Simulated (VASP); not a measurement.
Method: PBE GGA, VASP's PBE PAW potentials (set 64) (plane waves; VASP).

VASP ran on this input.

**POSCAR**
```
MnAs
1
    1.8972000000    -3.2860460000     0.0000000000
    1.8972000000     3.2860460000     0.0000000000
    0.0000000000     0.0000000000     5.8140000000
Mn As
2 2
Direct
  0.0000000000   0.0000000000   0.5000000000
  0.0000000000   0.0000000000   0.0000000000
  0.3333330000   0.6666670000   0.2500000000
  0.6666670000   0.3333330000   0.7500000000
```

KPOINTS:
```
Automatic mesh
0
Gamma
7 7 4
0 0 0
```

### INCAR
```
SYSTEM = MnAs
PREC = Accurate
ENCUT = 400
EDIFF = 1E-6
NELM = 100
ALGO = Normal
LREAL = .FALSE.
LASPH = .TRUE.
ISMEAR = 1
SIGMA = 0.1
GGA = PE
LMAXMIX = 4
ISPIN = 2
MAGMOM = 3.6 3.6 0.0 0.0
LORBIT = 10
LWAVE = .FALSE.
LCHARG = .FALSE.
ISIF = 2
```

POTCAR, in this order: Mn_pv As (PBE.64 set). Program: vasp_std.

The moments were started parallel, and other spin orders were not tried in this run.

Predict the energy per atom (σ→0), cell moment, pressure, band gap (on the k-mesh).

| Quantity | Value |
|---|---|
| energy per atom (σ→0) | -7.020 eV/atom |
| cell moment | 6.70 μB |
| band gap (on the k-mesh) | none (metal, semimetal or under 0.01 eV) |
| pressure | -7.22 GPa |

OSZICAR:
```
...
DAV:   9    -0.280701848319E+02    0.65082E-02   -0.27384E-01  2696   0.443E+00    0.173E+00
DAV:  10    -0.280756525399E+02   -0.54677E-02   -0.39144E-02  2616   0.142E+00    0.112E+00
DAV:  11    -0.280797057907E+02   -0.40533E-02   -0.13963E-02  2700   0.105E+00    0.339E-01
DAV:  12    -0.280803122024E+02   -0.60641E-03   -0.22430E-03  2850   0.331E-01    0.870E-02
DAV:  13    -0.280803286146E+02   -0.16412E-04   -0.24323E-04  2754   0.115E-01    0.429E-02
DAV:  14    -0.280803421829E+02   -0.13568E-04   -0.61749E-05  2638   0.613E-02    0.133E-02
DAV:  15    -0.280803416875E+02    0.49534E-06   -0.46168E-06  2546   0.119E-02
   1 F= -.28080342E+02 E0= -.28080589E+02  d E =0.740848E-03  mag=     6.6974
```

The compound is MnAs in the NiAs type structure. The cell was not relaxed at this level.
